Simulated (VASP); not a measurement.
TaN (space group P-62m): the measured cell of entry 2106407 of the Crystallography Open Database is

```
TaN
1.0
    5.19600     0.00000     0.00000
   -2.59800     4.49987     0.00000
    0.00000     0.00000     2.91100
Ta N
3 3
Direct
  0.33333   0.66667   0.50000
  0.66667   0.33333   0.50000
  0.00000   0.00000   0.00000
  0.39285   0.00000   0.00000
  0.60715   0.60715   0.00000
  0.00000   0.39285   0.00000
```

The numbers are results of PBE GGA with D3 dispersion (Becke-Johnson damping), VASP's PBE PAW potentials (set 64) (plane waves; VASP 6.6.1), not measurements. Numerical set-up: 520 eV cut-off, 8×8×12 Γ-centred mesh, tetrahedra with Blöchl corrections, potentials Ta_pv N.

The calculation is for a static lattice at zero pressure; the measurement, whose temperature isn't given here, holds thermal and zero-point expansion. The entry's conditions were not checked, so it may have been measured under pressure.

How far does the relaxed conventional cell lie from the measured one?

```csv
,measured,computed,difference
a (Å),5.196,5.191,-0.1 %
c (Å),2.911,2.907,-0.1 %
V (Å³/atom),11.34,11.31,-0.3 %
```

The structure comes from a measured TaN entry (P-62m) of the Crystallography Open Database, whose conditions weren't checked. It was relaxed first. Symmetry was kept, so distortions that lower it aren't found.
